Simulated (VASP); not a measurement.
Output of a VASP run:

File OSZICAR:
```
...
DAV:   1    -0.477268710321E+03    0.66427E-02   -0.43296E+00  1200   0.468E+00    0.150E+00
RMM:   2    -0.477279769248E+03   -0.11059E-01   -0.13797E-01  1216   0.732E-01    0.921E-01
RMM:   3    -0.477280119377E+03   -0.35013E-03   -0.17002E-02  1528   0.254E-01    0.307E-01
RMM:   4    -0.477280442863E+03   -0.32349E-03   -0.46995E-03  1793   0.113E-01    0.105E-01
RMM:   5    -0.477280612275E+03   -0.16941E-03   -0.17428E-03  1772   0.540E-02    0.576E-02
RMM:   6    -0.477280667219E+03   -0.54944E-04   -0.52912E-04  1652   0.294E-02    0.325E-02
RMM:   7    -0.477280690894E+03   -0.23674E-04   -0.22248E-04  1394   0.189E-02    0.123E-02
RMM:   8    -0.477280696295E+03   -0.54012E-05   -0.72627E-05  1259   0.122E-02
  12 F= -.47728070E+03 E0= -.47727988E+03  d E =-.534109E-02  mag=     1.0000
       N       E                     dE             d eps       ncg     rms          rms(c)
DAV:   1    -0.477280699765E+03   -0.88714E-05   -0.29489E-03  1136   0.121E-01    0.391E-02
RMM:   2    -0.477280706925E+03   -0.71603E-05   -0.87819E-05  1068   0.202E-02    0.232E-02
RMM:   3    -0.477280707415E+03   -0.48985E-06   -0.11543E-05   614   0.718E-03    0.667E-03
RMM:   4    -0.477280707410E+03    0.55443E-08   -0.12201E-06   599   0.285E-03
  13 F= -.47728071E+03 E0= -.47727991E+03  d E =-.535221E-02  mag=     1.0000
       N       E                     dE             d eps       ncg     rms          rms(c)
DAV:   1    -0.477279339468E+03    0.13679E-02   -0.14760E+00  1216   0.266E+00    0.801E-01
RMM:   2    -0.477282660845E+03   -0.33214E-02   -0.41230E-02  1201   0.402E-01    0.495E-01
RMM:   3    -0.477282747491E+03   -0.86647E-04   -0.54525E-03  1527   0.141E-01    0.178E-01
RMM:   4    -0.477282846485E+03   -0.98994E-04   -0.14694E-03  1749   0.631E-02    0.611E-02
RMM:   5    -0.477282903167E+03   -0.56682E-04   -0.57735E-04  1687   0.308E-02    0.321E-02
RMM:   6    -0.477282919258E+03   -0.16091E-04   -0.16695E-04  1555   0.169E-02    0.184E-02
RMM:   7    -0.477282925079E+03   -0.58208E-05   -0.58589E-05  1081   0.110E-02
  14 F= -.47728293E+03 E0= -.47728202E+03  d E =-.221767E-02  mag=     1.0000
       N       E                     dE             d eps       ncg     rms          rms(c)
DAV:   1    -0.477282688912E+03    0.23035E-03   -0.14320E-01  1248   0.829E-01    0.251E-01
RMM:   2    -0.477283021889E+03   -0.33298E-03   -0.41306E-03  1220   0.126E-01    0.155E-01
RMM:   3    -0.477283034967E+03   -0.13078E-04   -0.59852E-04  1552   0.454E-02    0.569E-02
RMM:   4    -0.477283046950E+03   -0.11983E-04   -0.17133E-04  1548   0.212E-02    0.198E-02
RMM:   5    -0.477283054601E+03   -0.76513E-05   -0.79820E-05  1321   0.113E-02
  15 F= -.47728305E+03 E0= -.47728211E+03  d E =-.234719E-02  mag=     1.0000
       N       E                     dE             d eps       ncg     rms          rms(c)
DAV:   1    -0.477281923150E+03    0.11238E-02   -0.13197E+00  1176   0.240E+00    0.745E-01
RMM:   2    -0.477284346872E+03   -0.24237E-02   -0.30111E-02  1214   0.340E-01    0.450E-01
RMM:   3    -0.477284365627E+03   -0.18756E-04   -0.43349E-03  1489   0.124E-01    0.140E-01
RMM:   4    -0.477284480717E+03   -0.11509E-03   -0.14117E-03  1733   0.575E-02    0.520E-02
RMM:   5    -0.477284529586E+03   -0.48869E-04   -0.50215E-04  1610   0.276E-02    0.309E-02
RMM:   6    -0.477284542964E+03   -0.13378E-04   -0.15497E-04  1465   0.156E-02    0.161E-02
RMM:   7    -0.477284547086E+03   -0.41226E-05   -0.52046E-05  1071   0.102E-02
  16 F= -.47728455E+03 E0= -.47728361E+03  d E =-.149249E-02  mag=     1.0000
```

File OUTCAR:
```
------------------------ aborting loop because EDIFF is reached ----------------------------------------
  FORCE on cell =-STRESS in cart. coord.  units (eV):
  Direction    XX          YY          ZZ          XY          YZ          ZX
  --------------------------------------------------------------------------------------
  Total        0.9937643    -11.5597997      8.3227660      0.1258127      0.0807417     -0.7383593
  in kB        2.0011979    -23.2786041     16.7600113      0.2533559      0.1625940     -1.4868747
  external PRESSURE =      -1.5057983 kB  Pullay stress =       0.0000000 kB
  volume of cell :      795.62
      direct lattice vectors                 reciprocal lattice vectors
     0.000000000  7.354581883  7.354581883    -0.067984830  0.067984830  0.067984830
     7.354581883  0.000000000  7.354581883     0.067984830 -0.067984830  0.067984830
     7.354581883  7.354581883  0.000000000     0.067984830  0.067984830 -0.067984830
 POSITION                                       TOTAL-FORCE (eV/Angst)
 -----------------------------------------------------------------------------------
      7.38611      7.35208      0.07782        -0.008213      0.002027      0.005218
      2.48916      2.45565      0.08505        -0.003395     -0.000131     -0.003644
      4.93321      4.90085      0.08737        -0.018230     -0.006613     -0.004919
      9.87034      7.35766      2.52563         0.008501     -0.013738      0.000673
      4.96422      2.45620      2.52176         0.016035     -0.022579     -0.001066
      7.41766     12.24672      9.87008        -0.013932     -0.000794      0.005009
     12.32253      7.34996      4.98273         0.008404      0.002373     -0.004270
      7.42388      9.79820     12.32789        -0.002952     -0.004197     -0.004752
      9.87452      4.89566      4.98705        -0.008079      0.006456     -0.001700
      0.06106      2.46177      2.51382         0.004588     -0.000298      0.012461
      2.50511      4.91747      2.51862        -0.003497     -0.013614     -0.009966
      4.94677      7.35711      2.51713         0.010337     -0.014276      0.000288
      9.87195      9.80500      4.98731        -0.002557     -0.007855      0.001278
      4.97027      4.90574      4.98840         0.007153      0.006639     -0.001735
      7.42140      7.34664      4.85822         0.018173     -0.004520      0.007202
     12.28733      9.80951      7.44178        -0.012751     -0.003969     -0.006907
      7.38623      4.80465      7.41719        -0.013973     -0.002107      0.002909
      9.91659      7.35547      7.41822         0.004811     -0.005946     -0.000194
      7.42389     12.25362      4.97190         0.008146      0.000312     -0.010373
      2.50624      7.35044      4.97546         0.015440     -0.008012     -0.001509
      4.97334      9.79435      4.98759         0.000481     -0.008785      0.005452
      9.84540     12.25409      7.43973        -0.012226     -0.004322     -0.006303
      4.82964      7.35655      7.43308        -0.006686     -0.011367      0.007693
      7.38602      9.90495      7.41897        -0.006493     -0.004252      0.007597
     12.32236     12.25999      9.87659         0.005013      0.001823     -0.015558
      7.39817      7.35659      9.92075         0.000841      0.000341      0.013929
      9.86196      9.79781      9.87382        -0.007428     -0.009954     -0.011325
      2.38448      2.44176      2.36061        -0.012106      0.011684     -0.010476
      4.84139      4.90170      2.36024        -0.008249      0.010738      0.003863
      7.31900      7.35148      2.44870        -0.004353      0.012884      0.002801
      4.82698      2.44791      4.81650        -0.004398      0.009188     -0.010476
      7.27490      4.92663      4.84697         0.002592     -0.003501     -0.002272
      9.72681      7.36096      4.84062        -0.006668      0.009739     -0.005705
      7.33088      2.47198      7.30991         0.001815     -0.006842      0.009650
      9.76809      4.91649      7.26374         0.006840      0.005785     -0.002398
     12.23319      7.35467      7.29989         0.006381     -0.001627      0.008067
      2.36241      4.91713      4.81411         0.002935      0.001914      0.007199
      4.83002      7.36174      4.82623         0.001378      0.009628     -0.002244
      7.27489      9.81241      4.84502         0.003800     -0.019329      0.003392
      4.88617      4.90795      7.26548         0.011909      0.021164      0.002057
      9.76835      9.79251      7.26450         0.002507      0.005884     -0.000344
      7.29386      4.91221      9.74105        -0.004398      0.008230      0.002847
      9.74881      7.35070      9.72623        -0.012908      0.015148     -0.007449
     12.19650      9.79664      9.71587        -0.003294      0.015792      0.006494
      2.46180      7.35451      7.29951         0.007855      0.002107      0.002704
      4.88450      9.79853      7.26514         0.021375      0.001061      0.003917
      7.33188     12.24442      7.31064        -0.001162     -0.004111      0.003162
      4.86325      7.35034      9.73130        -0.000592      0.009708     -0.007884
      7.29206      9.79435      9.74028         0.000987      0.006587      0.005123
      9.73876     12.25706      9.71446        -0.001913      0.009756     -0.004461
      7.30178      7.36511     12.20400        -0.002170     -0.004143      0.007790
      9.71390      9.80915     12.16898         0.016929      0.005774      0.004309
     12.18348     12.27859     12.17044        -0.012603     -0.005862     -0.005154
 -----------------------------------------------------------------------------------
    total drift:                                0.009377     -0.017282     -0.016966
  FREE ENERGIE OF THE ION-ELECTRON SYSTEM (eV)
...
```
(Selected blocks of OUTCAR.)

POSCAR:
```
Y27N26
1
   -0.0000000000     7.3545818831     7.3545818831
    7.3545818831    -0.0000000000     7.3545818831
    7.3545818831     7.3545818831    -0.0000000000
Y N
27 26
Direct
  0.0009898931   0.0026629590   0.9986484136
  0.0049300717   0.0085146177   0.3262231766
  0.0062655992   0.0042294387   0.6656029166
  0.0056350384   0.3351024576   0.9971226693
  0.0071888309   0.3373513646   0.3313184359
  0.0045087176   0.3334631405   0.6690015037
  0.0008583455   0.6769214751   0.9949563216
  0.9992904580   0.6770246997   0.3305041956
  0.0010205645   0.6755554621   0.6634514905
  0.3383811760   0.0029117353   0.9977420346
  0.3395713522   0.0018351923   0.3315476311
  0.3398842695   0.0019706303   0.6669800451
  0.3362100359   0.3445103475   0.9919167472
  0.3365038336   0.3416867302   0.3316219452
  0.3245237749   0.3346642211   0.6701611256
  0.3400558971   0.6737527242   0.9948714276
  0.3290400860   0.6745650038   0.3290927288
  0.3300958115   0.6772415504   0.6675102898
  0.6654677074   0.0054052201   0.0018986219
  0.6669783570   0.0094558119   0.3259037417
  0.6677461724   0.0118716077   0.6633480588
  0.6699310973   0.3386305495   0.9972571255
  0.6775533928   0.3307784367   0.3251162683
  0.6764100513   0.3326197751   0.6688124251
  0.6715299165   0.6698392479   0.0021843935
  0.6757279705   0.6713016716   0.3285989433
  0.6715942457   0.6706533806   0.6632817093
  0.1548776166   0.1624023925   0.1713433170
  0.1553506141   0.1669229721   0.4979633100
  0.1605668482   0.1744722905   0.8287681492
  0.1651902676   0.4854741726   0.1724428597
  0.1776310305   0.4902252028   0.5003861653
  0.1725747040   0.4880256001   0.8360389420
  0.1632957240   0.8282755433   0.1713677275
  0.1703329581   0.8219651536   0.5040445820
  0.1608306512   0.8314223254   0.8348952030
  0.5069946581   0.1488557729   0.1729726162
  0.5013084857   0.1597365486   0.5024966759
  0.5039715347   0.1575662189   0.8351916648
  0.4943406762   0.4959330288   0.1699978667
  0.4962569041   0.4912340430   0.8388815941
  0.4934552012   0.8349771624   0.1646033113
  0.4909916956   0.8309279561   0.5027432266
  0.4855059280   0.8329070358   0.8350024771
  0.8309685347   0.1649073800   0.1720834611
  0.8221310696   0.1630980615   0.5055138308
  0.8339985545   0.1665438281   0.8299195403
  0.8194627794   0.5030990275   0.1694463751
  0.8199054535   0.5015936709   0.5001379437
  0.8263251850   0.4962698629   0.8348873532
  0.8404186916   0.8254906572   0.1676856607
  0.8360349560   0.8141766806   0.5083388038
  0.8363616111   0.8206499610   0.8358529572
```

Problem. Reconstruct the remaining input files.

Solution. This is not unique; one that fits is the input of the run itself, PBE GGA, plane waves, VASP's PBE PAW potentials (set 64).

**KPOINTS**
```
K-points
0
G
  1 1 1
0 0 0
```

**INCAR**
```
# general
SYSTEM  = Y27N26
PREC    = Normal
ENCUT   = 400
LREAL   = Auto
LASPH   = .TRUE.
ISYM    = 0

# electronic loop
EDIFF   = 1E-5
NELM    = 100
NELMIN  = 4
ALGO    = Fast
LMAXMIX = 4

# smearing
ISMEAR  = 0
SIGMA   = 0.05

# functional
GGA     = PE

# spin
ISPIN   = 2
NUPDOWN = 1

# ions
IBRION  = 2
NSW     = 120
ISIF    = 2
EDIFFG  = -0.03

# output
LWAVE   = .FALSE.
LCHARG  = .FALSE.
LORBIT  = 10
```

POTCAR, in this order: Y_sv N (PBE.64 set). Program: vasp_gam. The INCAR's line for the spin-polarised start is left out here.

At this cut-off the stress carries a Pulay error, which pulls relaxed volumes low. The supercell is sampled at Γ alone, which is coarse: total energies, pressure and levels can be off, energies of defects by several tenths of an eV. The run has a spin-polarised start.

The cell is a supercell with a defect, built from a database entry that may be metastable or hypothetical: vac_N.
